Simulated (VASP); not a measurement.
Calculation: PBE GGA, VASP's PBE PAW potentials (set 64) (plane waves; VASP).

VASP input:

**KPOINTS**
```
Automatic mesh
0
Gamma
8 8 8
0 0 0
```

INCAR:
```
! general
SYSTEM =Be2C
PREC   =Accurate
ENCUT  =600   ! plane-wave cut-off (eV)
LREAL  =.False.   ! projection in real space or not
LASPH  =.True.   ! aspherical one-centre terms

! electronic loop
EDIFF  =1E-7   ! SCF stop (eV)
NELM   =100   ! most electronic steps
ALGO   =Normal

! smearing
ISMEAR =0   ! Gaussian
SIGMA  =0.05   ! width (eV)

! functional
GGA    =PE

! ions
IBRION =2   ! conjugate gradients
NSW    =40
ISIF   =3   ! ions, shape and volume
EDIFFG =-0.01   ! ionic stop
PSTRESS=10

! output
LWAVE  =.False.
LCHARG =.False.
```

**POSCAR**
```
Be2C
1.0
  0.0000000000   2.1608582131   2.1608582131
  2.1608582131   0.0000000000   2.1608582131
  2.1608582131   2.1608582131   0.0000000000
Be C
2 1
Cartesian
  1.0804291066   1.0804291066   1.0804291066
  3.2412873197   3.2412873197   3.2412873197
  0.0000000000   2.1608582131   2.1608582131
```

POTCAR, in this order: Be C (PBE.64 set). Program: vasp_std.

Output of the run:

### OSZICAR
```
       N       E                     dE             d eps       ncg     rms          rms(c)
DAV:   1     0.715395042547E+01    0.71540E+01   -0.47033E+03   464   0.104E+03
DAV:   2    -0.178907895872E+02   -0.25045E+02   -0.24169E+02   688   0.143E+02
DAV:   3    -0.185640827043E+02   -0.67329E+00   -0.67329E+00   592   0.222E+01
DAV:   4    -0.185670619219E+02   -0.29792E-02   -0.29792E-02   712   0.139E+00
DAV:   5    -0.185670633189E+02   -0.13970E-05   -0.13970E-05   616   0.254E-02    0.535E+00
DAV:   6    -0.175224472554E+02    0.10446E+01   -0.41430E+00   504   0.115E+01    0.214E+00
DAV:   7    -0.174652085792E+02    0.57239E-01   -0.15440E-01   640   0.325E+00    0.125E+00
DAV:   8    -0.174558770643E+02    0.93315E-02   -0.10085E-02   488   0.155E+00    0.141E-01
DAV:   9    -0.174559189341E+02   -0.41870E-04   -0.58731E-05   768   0.758E-02    0.111E-01
DAV:  10    -0.174559626388E+02   -0.43705E-04   -0.12566E-04   504   0.102E-01    0.115E-02
DAV:  11    -0.174559591734E+02    0.34654E-05   -0.35422E-05   536   0.339E-02    0.289E-03
DAV:  12    -0.174559590079E+02    0.16547E-06   -0.13133E-06   568   0.100E-02    0.115E-03
DAV:  13    -0.174559590122E+02   -0.42723E-08   -0.59497E-08   352   0.224E-03
   1 F= -.17330009E+02 E0= -.17330009E+02  d E =-.173300E+02
```

File OUTCAR:
```
------------------------ aborting loop because EDIFF is reached ----------------------------------------
  FORCE on cell =-STRESS in cart. coord.  units (eV):
  Direction    XX          YY          ZZ          XY          YZ          ZX
  --------------------------------------------------------------------------------------
  Total        0.1519086      0.1519086      0.1519086      0.0000000      0.0000000     -0.0000000
  in kB       12.0610263     12.0610263     12.0610263      0.0000000      0.0000000     -0.0000000
  external PRESSURE =       2.0610263 kB  Pullay stress =      10.0000000 kB
  volume of cell :       20.18
      direct lattice vectors                 reciprocal lattice vectors
     0.000000000  2.160858213  2.160858213    -0.231389546  0.231389546  0.231389546
     2.160858213  0.000000000  2.160858213     0.231389546 -0.231389546  0.231389546
     2.160858213  2.160858213  0.000000000     0.231389546  0.231389546 -0.231389546
  FREE ENERGIE OF THE ION-ELECTRON SYSTEM (eV)
  ---------------------------------------------------
  free  energy   TOTEN  =       -17.4559590122 eV

  energy  without entropy=      -17.4559590122  energy(sigma->0) =      -17.45595901
  enthalpy is  TOTEN    =       -17.3300089962 eV   P V=        0.1259500159

 reached required accuracy - stopping structural energy minimisation
```
(Selected blocks of OUTCAR.)

The compound is Be2C in the antifluorite structure. It was relaxed first under an external pressure of 1 GPa.
